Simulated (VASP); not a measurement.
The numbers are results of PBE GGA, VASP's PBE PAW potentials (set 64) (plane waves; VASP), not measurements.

Input for VASP

File POSCAR:
```
InPd
1
    3.2718800000     0.0000000000     0.0000000000
    0.0000000000     3.2718800000     0.0000000000
    0.0000000000     0.0000000000     3.2718800000
In Pd
1 1
Direct
 -0.0006710000  -0.0181670000   0.0115320000
  0.5006710000   0.5181670000   0.4884680000
```

INCAR:
```
ALGO=Normal
EDIFF=1E-6
ENCUT=300
GGA=PE
ISIF=2
ISMEAR=-1
LASPH=.True.
LCHARG=.False.
LMAXMIX=4
LREAL=.False.
LWAVE=.False.
NELM=100
PREC=Accurate
SIGMA=0.1
SYSTEM=InPd
```

File KPOINTS:
```
Automatic mesh
0
Gamma
8 8 8
0 0 0
```

POTCAR, in this order: In_d Pd (PBE.64 set). Program: vasp_std.

At this cut-off the stress carries a Pulay error, which pulls relaxed volumes low.

Task: Predict the energy per atom (σ→0), pressure, largest force.

Result: 
```json
{
  "energy per atom (σ→0)": "-4.349 eV/atom",
  "pressure": "43.1 kbar",
  "largest_force": "0.618 eV/Å"
}
```

File OSZICAR:
```
...
DAV:   5    -0.892005526429E+01   -0.29102E-02   -0.29102E-02 10891   0.136E+00    0.647E+00
DAV:   6    -0.875404007163E+01    0.16602E+00   -0.38143E-01  9018   0.931E+00    0.316E+00
DAV:   7    -0.871748261575E+01    0.36557E-01   -0.73777E-02 10176   0.517E+00    0.134E+00
DAV:   8    -0.871090644327E+01    0.65762E-02   -0.19745E-02  8605   0.136E+00    0.376E-01
DAV:   9    -0.871014078954E+01    0.76565E-03   -0.18963E-03 10089   0.745E-01    0.633E-02
DAV:  10    -0.871014016578E+01    0.62376E-06   -0.45503E-05 10194   0.107E-01    0.250E-02
DAV:  11    -0.871014035822E+01   -0.19244E-06   -0.62336E-06  8962   0.222E-02
   1 F= -.87101404E+01 E0= -.86972403E+01  d E =-.258002E-01
```

The structure comes from a computed database's InPd entry; how it stands against other phases isn't given here. The cell was not relaxed at this level, atoms are displaced from their ideal sites. The electron count is odd and the run is not spin-polarised, which forces a metal.
